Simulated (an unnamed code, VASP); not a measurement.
## SbAs: VASP beside the unnamed code

One calculation is typed for both programs; each brings its own data sets. How far apart do they land? Of the first pair: The structure shown is the start of the unnamed-code relaxation below; VASP solves that cell, so the two are compared at the walk's first step.

Calculated with the unnamed code; plane waves, with VASP 6.6.1 beside it; PBE with D3(BJ).

## 1. The starting structure

The cell holds 2 atoms: 1 As and 1 Sb. Its edges and angles: a = 3.860 Å, b = 3.860 Å, c = 30.200 Å, α = 90.0°, β = 90.0°, γ = 120.0°. Vacuum lies along c.

## 2. The unnamed code: relaxation, PBE with D3(BJ)

The unnamed code runs on its PAW soft_1 files.

The two programs are compared at the cell with which this relaxation starts, whose forces are those of its first step.

input.yaml reads:

```yaml
crystal:
  lattice:
    - [3.86, 0.0, 0.0]
    - [-1.93, 3.3428580586, 0.0]
    - [0.0, 0.0, 30.2]
  atoms:
    - { symbol: As, position: [0.3333333333, 0.6666666667, 0.5251655629] }
    - { symbol: Sb, position: [0.6666666667, 0.3333333333, 0.4748344371] }
  periodic: [true, true, false]
kpoints:
  mp_grid: { grid: [6, 6, 1] }
hamiltonian:
  xc: pbe
  dispersion: d3bj
  pseudopotentials: { kind: paw, paw: { folder: soft_1 } }
scf:
  occupations: { method: fermi_dirac, width: 0.02 }
relax:
  f_tol: 0.01
  max_steps: 100
  cell: {}
```

Launch:

```console
dft run input.yaml --threads 4 --pin off --max-ram 17510MiB --backend cpu --events-out ev --progress --plain --runs-dir out
```

Numbers of over 12 decimals in the logs are rounded to 6 here.

The log of the run:

```text
Engine: dft, aarch64-unknown-linux-gnu
Pseudopotentials: kind: paw
Pseudopotential: As, paw, valence charge 15, recommended cutoff 420 eV (normal), soft_1/As.paw
Pseudopotential: Sb, paw, valence charge 15, recommended cutoff 420 eV (normal), soft_1/Sb.paw
Functional definition: PBE
  parameter kappa = 0.804
  parameter beta = 0.066725
  exchange = pbe_x(kappa = kappa, mu = beta*pi^2/3)
  correlation = pbe_c(beta = beta)
Crystal: 2 atoms, lattice volume = 389.684 Å³
Basis set: ecut = 420 eV, 7673 PW (Γ), exchange–correlation on 54×54×432 points (8 copies of the dense FFT grid, shifted against one another)
Bands: 19, of which v1, the nominal top of the filled ones, is band 15 counted from 1 (14 counted from 0)
Symmetry: 6 space group operations
Space group: P3m1 (ITA 156), of the structure as read, at distance tolerance 7.3e-5 Å
k-points: 7 of 36 (time reversal used)
Non-local potential: As, projectors of the file, l = 0: 2, l = 1: 2, l = 2: 3, l = 3: 1
Non-local potential: Sb, projectors of the file, l = 0: 2, l = 1: 2, l = 2: 2, l = 3: 1
PAW form: soft (Blöchl's): semilocal exchange-correlation on the pseudo side does not see the compensation charge
PAW one-centre angular grid: As, 590 points (default); XC on 64 Gauss nodes
PAW one-centre angular grid: Sb, 590 points (default); XC on 64 Gauss nodes
Initial density: superposition of atomic densities (neutral atoms: chi_scale 0, normalization atom)
Initial wavefunctions: pseudopotential atomic-orbital guess
Functional: x = pbe(κ = 0.804, μ = 0.219515), c = pbe(β = 0.066725)
iter 1 solved again at ethr=2.56e-3 eV; its pass at ethr=3.10e-3 eV (dr2=7.67e-1 eV) is discarded
SCF iter   1: F=—  HF=-11341.159548 eV  |F-HF|=—  |Δ(HF+E_count)|=         —  Δρ=9.69e-3  dr2=7.79e-1  ethr=2.56e-3  ⟨swp⟩=1.0  Hψ=1235  notcnv=0
preconditioner: auto → none  [insulator: Δε(μ)=1.653 eV  Ē_g=8.757 eV  σ=0.020 eV  W_gap=1.00  n_scr=16 (ndim 8)  ℏωp=5.9 eV  f_vac=0.798  D(μ)=0.00/eV (n_scr^D=0)  ε∞_Penn≈1.5]
SCF iter   2: F=—  HF=-11341.611375 eV  |F-HF|=—  |Δ(HF+E_count)|=   4.52e-1  Δρ=1.10e-2  dr2=5.15e0  ethr=2.56e-3  ⟨swp⟩=5.0  Hψ=435  notcnv=0  recentre
SCF iter   3: F=—  HF=-11341.096402 eV  |F-HF|=—  |Δ(HF+E_count)|=   5.15e-1  Δρ=6.68e-3  dr2=3.71e-1  ethr=2.56e-3  ⟨swp⟩=4.9  Hψ=392  notcnv=0
SCF iter   4: F=—  HF=-11341.055974 eV  |F-HF|=—  |Δ(HF+E_count)|=   4.04e-2  Δρ=3.92e-3  dr2=4.90e-2  ethr=1.24e-3  ⟨swp⟩=3.0  Hψ=234  notcnv=0
SCF iter   5: F=—  HF=-11341.051046 eV  |F-HF|=—  |Δ(HF+E_count)|=   4.93e-3  Δρ=5.02e-4  dr2=4.05e-3  ethr=1.63e-4  ⟨swp⟩=3.4  Hψ=247  notcnv=0
SCF iter   6: F=—  HF=-11341.050504 eV  |F-HF|=—  |Δ(HF+E_count)|=   5.43e-4  Δρ=2.52e-4  dr2=1.07e-4  ethr=1.35e-5  ⟨swp⟩=2.6  Hψ=204  notcnv=0
SCF iter   7: F=—  HF=-11341.050516 eV  |F-HF|=—  |Δ(HF+E_count)|=   1.21e-5  Δρ=8.36e-5  dr2=1.65e-5  ethr=3.55e-7  ⟨swp⟩=3.4  Hψ=282  notcnv=0
SCF iter   8: F=—  HF=-11341.050554 eV  |F-HF|=—  |Δ(HF+E_count)|=   3.85e-5  Δρ=8.99e-6  dr2=4.31e-7  ethr=5.50e-8  ⟨swp⟩=3.0  Hψ=192  notcnv=0
SCF iter   9: F=-11341.050554 eV  HF=-11341.050554 eV  |F-HF|=1.80e-8  |Δ(HF+E_count)|=   5.85e-8  Δρ=3.45e-6  dr2=5.73e-8  ethr=3.33e-10  ⟨swp⟩=7.1  Hψ=590  notcnv=0
SCF 1 converged in 9 iterations: F = -11341.050554 eV  dr2 = 5.73e-8
  greatest PAW one-centre occupation: 0.999 electrons in one spin orbital (limit 2), on the As atom at site 0 (counted from 0), in its partial waves of l = 2
relax step   1: F+E_penalty+E_count = -11341.05055424 eV  Δ(F+E_penalty+E_count) = +0.000e0 eV  max|allowed force component| = 1.468e-1 eV/Å  Δτ_max = 0.0000 Å  P = -0.487 N/m  Ω = 389.684 Å³  fix = [c, alpha, beta]  reactions: c -0.000 N/m  (9 SCF iters, dr2 threshold 1.00e-7 eV, accepted)
[...]
relax step   3: F+E_penalty+E_count = -11341.05291744 eV  Δ(F+E_penalty+E_count) = -2.363e-3 eV  max|allowed force component| = 7.877e-3 eV/Å  Δτ_max = 0.0051 Å  P = -0.255 N/m  Ω = 387.679 Å³  energy of the carried Pulay correction = +3.630e-5 eV  fix = [c, alpha, beta]  reactions: c -0.000 N/m  (10 SCF iters, accepted)
[...]
relax step   4: F+E_penalty+E_count = -11341.05389615 eV  Δ(F+E_penalty+E_count) = -9.787e-4 eV  max|allowed force component| = 1.857e-2 eV/Å  Δτ_max = 0.0012 Å  P = -0.035 N/m  Ω = 384.653 Å³  energy of the carried Pulay correction = +9.143e-5 eV  fix = [c, alpha, beta]  reactions: c -0.000 N/m  (6 SCF iters, dr2 threshold 1.22e-7 eV, accepted)
[...]
relax step   5: F+E_penalty+E_count = -11341.05396299 eV  Δ(F+E_penalty+E_count) = -6.684e-5 eV  max|allowed force component| = 2.916e-3 eV/Å  Δτ_max = 0.0013 Å  P = +0.002 N/m  Ω = 383.924 Å³  energy of the carried Pulay correction = +1.048e-4 eV  fix = [c, alpha, beta]  reactions: c +0.000 N/m  (6 SCF iters, dr2 threshold 2.16e-8 eV, accepted)
[...]
relax step   6: F+E_penalty+E_count = -11341.05386328 eV  Δ(F+E_penalty+E_count) = +9.970e-5 eV  max|allowed force component| = 2.995e-3 eV/Å  Δτ_max = 0.0000 Å  P = +0.001 N/m  Ω = 383.924 Å³  fix = [c, alpha, beta]  reactions: c +0.000 N/m  stress off target by 1.40e-3 N/m on what of the cell is left free  SCF on the basis re-selected at this cell (its energy is not comparable with the rows above)  (7 SCF iters)
basis re-selected at this cell: Δ(F+E_penalty+E_count) = +9.970e-5 eV, ΔP = -0.000 N/m vs the last step (what re-selecting the basis moved, of the pressure what is left beyond the Pulay correction that the steps carried, after the strain that the cell walked since its last selection, with what the two solves' SCF thresholds leave and, on support functions, any second-order correction that the steps lacked; it is no m [...]
SCF converged after 7 iterations
Free energy (F): -11341.053863 eV
Harris-Foulkes:  -11341.053863 eV  (|F-HF|=3.64e-11)
Internal energy: -11341.053863 eV  (E = F + TS)
E sigma→0 (E₀):  -11341.053863 eV
Fermi energy:    -4.354446 eV
--- Per-component energies (eV) ---
  E_band       = -835.027838
  E_kinetic    = 258.527213
  E_local      = -45408.576561  (includes V_loc(G=0)·N_el)
  E_nonlocal   = -3.344755
  E_hartree    = 22475.200143
  E_xc         = -168.159968
  E_vxc        = -162.888995  (∫ρ·V_xc dr)
  E_paw        = -6556.930835  (= ΣΔE_a)
  E_vpaw       = -469.145049  (= ΣTr[D̂ρ^β])
  E_aug_tail   = 0.000132  (compensation charges beyond the density's cutoff)
  E_ewald      = 18062.678094
  E_disp       = -0.447327  (pairwise vdW)
  E_smearing   = -0.000000  (= −TS)
  E_closure    = 0.000000  (closes the sum)
  Σ components = -11341.053863   (vs F -11341.053863, Δ=0.00e0)
--- Forces (eV/Å), atoms counted from 1 ---
  atom   1  As     0.00000000     0.00000000     0.00299530
  atom   2  Sb     0.00000000    -0.00000000    -0.00299505
  max |Σ_I F_I| component: 2.47e-7 eV/Å
--- 2D stress c σ (N/m, compression-positive) ---
        0.001399      -0.000000       0.000000
       -0.000000       0.001399      -0.000000
        0.000000      -0.000000       0.000000
  P = ½ c Tr σ = 0.0014 N/m
--- Relaxed structure (5 steps of the walk, 4 accepted, 1 SCFs on fresh bases) ---
  F+E_penalty+E_count = -11341.05386328 eV   max|allowed force component| = 2.995e-3 eV/Å   (the final SCF, on the basis selected at the relaxed cell)
  cell:  # Å, volume = 383.9237 Å³
    - [3.831366, -1.0596544040384496e-18, 0]
    - [-1.915683, 3.318061, 0]
    - [0, 0, 30.2]
  atoms:
    - { symbol: As, position: [0.333333, 0.666667, 0.525080] }
    - { symbol: Sb, position: [0.666667, 0.333333, 0.474920] }
```

Run time: 14 s. Hardware: 4 threads of Arm Neoverse N1, shared host; peak memory 0.58 GiB.

## 3. VASP: single point, PBE with D3(BJ), start cell, pair 1

The same cell, functional, mesh and smearing now go to VASP, with its own data sets.

Lines of VASP's logs that name or quote its potential files are left out.

INCAR reads:

```
SYSTEM = SbAs
PREC = Accurate
ENCUT = 400
EDIFF = 1E-06
NELM = 120
ISMEAR = -1
SIGMA = 0.02
LREAL = .FALSE.
ALGO = Normal
GGA = PE
IVDW = 12
NBANDS = 11
LORBIT = 11
LWAVE = .FALSE.
LCHARG = .FALSE.
ISIF = 2
LDIPOL = .TRUE.
IDIPOL = 3
DIPOL = 0.5 0.5 0.5
LVHAR = .TRUE.
LASPH = .TRUE.
GGA_COMPAT = .FALSE.
EFERMI = MIDGAP
NELMDL = -8
KPAR = 2
```

POSCAR reads:

```
SbAs
1.0
    3.8600000000      0.0000000000      0.0000000000
   -1.9300000000      3.3428580000      0.0000000000
    0.0000000000      0.0000000000     30.2000000000
As Sb
1 1
Direct
    0.3333333333      0.6666666667      0.5251655629
    0.6666666666      0.3333333334      0.4748344371
```

KPOINTS reads:

```
Automatic mesh
0
Gamma
6 6 1
0 0 0
```

The projector-augmented-wave data sets are As and Sb (PBE family, release 64).

Launch:

```console
mpirun -np 2 vasp_std
```

The log of the run:

```text
[banner, memory and clock lines left out]
running    2 mpi-ranks, on    1 nodes
 distrk:  each k-point on    1 cores,    2 groups
 distr:  one band on    1 cores,    1 groups

 POSCAR found type information on POSCAR AsSb
 POSCAR found :  2 types and       2 ions
 LDA part: xc-table for (Slater+PW92), standard interpolation
 POSCAR, INCAR and KPOINTS ok, starting setup
 FFT: planning ... GRIDC
 FFT: planning ... GRID_SOFT
 FFT: planning ... GRID
 WAVECAR not read
 entering main loop
       N       E                     dE             d eps       ncg     rms          rms(c)
DAV:   1     0.521263434315E+02    0.52126E+02   -0.23334E+03   154   0.455E+02
DAV:   2    -0.311213440432E+01   -0.55238E+02   -0.50131E+02   253   0.789E+01
DAV:   3    -0.874154928981E+01   -0.56294E+01   -0.56123E+01   238   0.340E+01
DAV:   4    -0.881439310458E+01   -0.72844E-01   -0.72822E-01   214   0.466E+00
DAV:   5    -0.881505261990E+01   -0.65952E-03   -0.65951E-03   221   0.507E-01
DAV:   6    -0.881506724343E+01   -0.14624E-04   -0.14624E-04   216   0.550E-02
DAV:   7    -0.881506734137E+01   -0.97944E-07   -0.98010E-07   224   0.575E-03
DAV:   8    -0.881506734446E+01   -0.30925E-08   -0.30256E-08   195   0.725E-04    0.321E+00
DAV:   9    -0.871669522447E+01    0.98372E-01   -0.74936E-01   187   0.278E+00    0.200E+00
DAV:  10    -0.870080761363E+01    0.15888E-01   -0.17271E-01   169   0.184E+00    0.596E-01
DAV:  11    -0.869669341652E+01    0.41142E-02   -0.28775E-02   181   0.814E-01    0.122E-01
DAV:  12    -0.869663953334E+01    0.53883E-04   -0.22762E-03   229   0.258E-01    0.775E-02
DAV:  13    -0.869645829996E+01    0.18123E-03   -0.12703E-03   186   0.155E-01    0.297E-02
DAV:  14    -0.869643399896E+01    0.24301E-04   -0.14572E-04   172   0.562E-02    0.179E-02
DAV:  15    -0.869642742907E+01    0.65699E-05   -0.63973E-05   188   0.339E-02    0.121E-02
DAV:  16    -0.869646720986E+01   -0.39781E-04   -0.26713E-05   190   0.196E-02    0.668E-03
DAV:  17    -0.869662949241E+01   -0.16228E-03   -0.51266E-05   172   0.240E-02    0.522E-03
DAV:  18    -0.869664206910E+01   -0.12577E-04   -0.94025E-07   229   0.467E-03    0.309E-03
DAV:  19    -0.869667679670E+01   -0.34728E-04   -0.20715E-06   185   0.588E-03    0.199E-03
DAV:  20    -0.869668957279E+01   -0.12776E-04   -0.19441E-07   207   0.178E-03    0.119E-03
DAV:  21    -0.869669874935E+01   -0.91766E-05   -0.30583E-07   184   0.142E-03    0.514E-04
DAV:  22    -0.869670340302E+01   -0.46537E-05   -0.16363E-07   204   0.107E-03    0.372E-04
DAV:  23    -0.869670513391E+01   -0.17309E-05   -0.28626E-08   173   0.420E-04    0.181E-04
DAV:  24    -0.869670598948E+01   -0.85558E-06   -0.80279E-09   145   0.228E-04
   1 F= -.91370052E+01 E0= -.91370052E+01  d E =-.544700E-16
```

From OUTCAR (step 3):

```text
ion  position               nearest neighbor table
   1  0.333  0.667  0.525-   2 2.70   2 2.70   2 2.70
   2  0.667  0.333  0.475-   1 2.70   1 2.70   1 2.70

  LATTYP: Found a hexagonal cell.
 ALAT       =     3.8600000000
 C/A-ratio  =     7.8238341969

 Subroutine GETGRP returns: Found  6 space group operations
 (whereof  6 operations were pure point group operations)

The static configuration has the point symmetry C_3v.

 Found      7 irreducible k-points:

   k-points           NKPTS =      7   k-points in BZ     NKDIM =      7   number of bands    NBANDS=     11

   dimension x,y,z NGX =    28 NGY =   28 NGZ =  200
   dimension x,y,z NGXF=    56 NGYF=   56 NGZF=  400

   ENCUT  =  400.0 eV  29.40 Ry    5.42 a.u.   6.29  6.29 49.25*2*pi/ulx,y,z

   NELECT =      10.0000    total number of electrons

 k-points in reciprocal lattice and weights: Automatic mesh
   0.00000000  0.00000000  0.00000000       0.028
   0.16666667  0.00000000  0.00000000       0.167
   0.33333333  0.00000000  0.00000000       0.167
   0.50000000  0.00000000  0.00000000       0.083
   0.16666667  0.16666667  0.00000000       0.167
   0.33333333  0.16666667  0.00000000       0.333
   0.33333333  0.33333333  0.00000000       0.056

 dipolmoment           0.000000      0.000000      0.024107 electrons x Angstroem

 average (electrostatic) potential at core
       1 -57.8150       2 -95.9588

 E-fermi :  -2.9594

 k-point     1 :       0.0000    0.0000    0.0000
  band No.  band energies     occupation
      1     -16.0087      2.00000
      2     -10.3952      2.00000
      3      -4.2548      2.00000
      4      -3.6886      2.00000
      5      -3.6886      2.00000
      6      -1.9689      0.00000
      7      -0.3885      0.00000
      8      -0.3885      0.00000
      9       0.8128      0.00000
     10       1.2386      0.00000
    ...

 k-point     2 :       0.1667    0.0000    0.0000
  band No.  band energies     occupation
      1     -15.6921      2.00000
      2     -10.3958      2.00000
      3      -5.6139      2.00000
      4      -4.2577      2.00000
      5      -4.1358      2.00000
      6      -1.6053      0.00000
      7      -0.0872      0.00000
      8       0.1040      0.00000
      9       1.2282      0.00000
     10       1.6013      0.00000
    ...

 k-point     3 :       0.3333    0.0000    0.0000
  band No.  band energies     occupation
      1     -14.8165      2.00000
      2     -10.9584      2.00000
      3      -6.9271      2.00000
      4      -5.0341      2.00000
      5      -4.4445      2.00000
      6      -2.2301      0.00000
      7      -0.2214      0.00000
      8       0.3982      0.00000
      9       2.0682      0.00000
     10       2.4040      0.00000
    ...

 Edisp (eV)   -0.44030

  Total      -0.36123    -0.36123    -0.11167     0.00000    -0.00000     0.00000
  in kB      -1.48519    -1.48519    -0.45912     0.00000    -0.00000     0.00000
  external pressure =       -1.14 kB  Pullay stress =        0.00 kB

  energy-cutoff  :      400.00
  volume of cell :      389.68
      direct lattice vectors                 reciprocal lattice vectors
     3.860000000  0.000000000  0.000000000     0.259067358  0.149572611  0.000000000
    -1.930000000  3.342858000  0.000000000     0.000000000  0.299145222  0.000000000
     0.000000000  0.000000000 30.200000000     0.000000000  0.000000000  0.033112583

 POSITION                                       TOTAL-FORCE (eV/Angst)
 -----------------------------------------------------------------------------------
     -0.00000      2.22857     15.86000        -0.000000      0.000000     -0.069604
      1.93000      1.11429     14.34000         0.000000      0.000000      0.069604
 -----------------------------------------------------------------------------------
    total drift:                                0.000000     -0.000000     -0.000078

  FREE ENERGIE OF THE ION-ELECTRON SYSTEM (eV)
  ---------------------------------------------------
  free  energy   TOTEN  =        -9.1370052087 eV

  energy  without entropy=       -9.1370052087  energy(sigma->0) =       -9.13700521

 vacuum level on the upper side and lower side of the slab         1.597         1.259

 total charge
# of ion       s       p       d       tot
------------------------------------------
    1        1.295   1.381   0.029   2.706
    2        1.208   1.152   0.035   2.394
--------------------------------------------------
tot          2.502   2.533   0.064   5.100

[... 3 further parts left out ...]
```

## 4. Comparison

Known differences besides the potentials themselves: the unnamed code cuts the interaction across the vacuum, VASP repeats the sheet with a dipole correction (LDIPOL); the data sets hold 30 valence electrons in the unnamed code (on its PAW soft_1 files) and 10 in VASP; the cutoff is 420 eV in the unnamed code and 400 eV in VASP. Total energies have different zeros and are not compared.

Forces (eV/Å; atoms numbered as in POSCAR):

```csv
atom,"unnamed code x, y, z","VASP x, y, z"
As1,"0.000, 0.000, -0.147","0.000, 0.000, -0.070"
Sb2,"0.000, 0.000, 0.147","0.000, 0.000, 0.070"
```

The forces differ by 45 meV/Å r.m.s., which is 110.9 % of the r.m.s. force of 0.040 eV/Å (both taken over all components). Where the cell holds vacuum, a pressure given here is an average over it and none of the material.

## 5. Further runs

Further runs change the set-up of one program: the unnamed code's method, potentials or start, or VASP's data sets, cutoff or form of LDA. The table gives that difference for each run.

| run | r.m.s. force difference (meV/Å) |
| --- | --- |
| as above | 45 |
| VASP with the data sets As_d and Sb_d_GW and a cutoff of 520 eV | 6.0 |

## 6. The unnamed code: relaxation, PBE with D3(BJ)

This run makes the geometry at which the two programs are then compared.

The structure compared here is the end of the unnamed-code relaxation.

This is the run of step 2 again, met here at its other cell.

## 7. VASP: single point, PBE with D3(BJ), relaxed cell, pair 2

The same cell, functional, mesh and smearing now go to VASP, with its own data sets.

INCAR is that of step 3.

POSCAR reads:

```
SbAs
1.0
    3.8313664449      0.0000000000      0.0000000000
   -1.9156832225      3.3180606725      0.0000000000
    0.0000000000      0.0000000000     30.2000000000
As Sb
1 1
Direct
    0.3333333333      0.6666666667      0.5250801879
    0.6666666666      0.3333333334      0.4749198121
```

KPOINTS is that of step 3.

Launch:

```console
mpirun -np 2 vasp_std
```

The log of the run:

```text
[... set-up lines as in an earlier step ...]
 entering main loop
       N       E                     dE             d eps       ncg     rms          rms(c)
DAV:   1     0.587669108059E+02    0.58767E+02   -0.23959E+03   154   0.465E+02
DAV:   2    -0.209142897163E+01   -0.60858E+02   -0.54425E+02   234   0.800E+01
DAV:   3    -0.863625368709E+01   -0.65448E+01   -0.65311E+01   211   0.372E+01
DAV:   4    -0.880878060528E+01   -0.17253E+00   -0.17212E+00   189   0.724E+00
[...]
DAV:  22    -0.869191731933E+01   -0.43481E-05   -0.12290E-07   199   0.963E-04    0.341E-04
DAV:  23    -0.869191909249E+01   -0.17732E-05   -0.33189E-08   167   0.435E-04    0.159E-04
DAV:  24    -0.869191994281E+01   -0.85032E-06   -0.78112E-09   151   0.226E-04
   1 F= -.91393434E+01 E0= -.91393434E+01  d E =-.811911E-16
```

OUTCAR, selected parts (step 7):

```text
 Edisp (eV)   -0.44742

  Total       0.03759     0.03759     0.12530    -0.00000     0.00000     0.00000
  in kB       0.15686     0.15686     0.52291    -0.00000     0.00000     0.00000
  external pressure =        0.28 kB  Pullay stress =        0.00 kB

 POSITION                                       TOTAL-FORCE (eV/Angst)
 -----------------------------------------------------------------------------------
     -0.00000      2.21204     15.85742        -0.000000      0.000000      0.086645
      1.91568      1.10602     14.34258         0.000000     -0.000000     -0.086645
 -----------------------------------------------------------------------------------
    total drift:                                0.000000     -0.000000     -0.000118

  FREE ENERGIE OF THE ION-ELECTRON SYSTEM (eV)
  ---------------------------------------------------
  free  energy   TOTEN  =        -9.1393434202 eV

  energy  without entropy=       -9.1393434202  energy(sigma->0) =       -9.13934342

[... 1 part as in an earlier step ...]

[... 2 further parts left out ...]
[key lines of the parts left out:]
E-fermi :  -2.9249
```

## 8. Differences

What differs besides the data sets and the points named for the pairs above, as far as they apply: the data sets hold 30 valence electrons in the unnamed code (on its PAW soft_1 files) and 10 in VASP. Total energies have different zeros and are not compared.

Compared:

```csv
quantity,unnamed code,VASP,difference
gap on the k mesh (eV),1.429,1.436,-0.007
```

Forces (eV/Å; atoms numbered as in POSCAR):

| atom | unnamed code x, y, z | VASP x, y, z |
| --- | --- | --- |
| As1 | 0.000, 0.000, 0.003 | 0.000, 0.000, 0.087 |
| Sb2 | 0.000, 0.000, -0.003 | 0.000, 0.000, -0.087 |

The forces differ by 48 meV/Å r.m.s., where the r.m.s. force is 0.002 eV/Å in the unnamed code and 0.050 eV/Å in VASP: the atoms lie near their places of rest in the unnamed code, so a percentage would say little (all taken over all components). A gap on the mesh is an upper bound, since the band edges may lie between its points. Where the cell holds vacuum, a pressure given here is an average over it and none of the material.

[end of part 1 of 2]

[Lines on the potential files, build, host, timing and source positions are cut from VASP's logs without a mark.]

[Logs are printed without paths, hosts, clocks, repeated set-up lines and the standing remarks that a program may print on its own settings, such as how far it seeks lower states.]

[Hosts, paths, dates, database ids (printed as entryN), source tags and the programs' standing remarks are cut or masked in the printed files.]

[VASP runs that did not converge can be left out without a line of their own.]
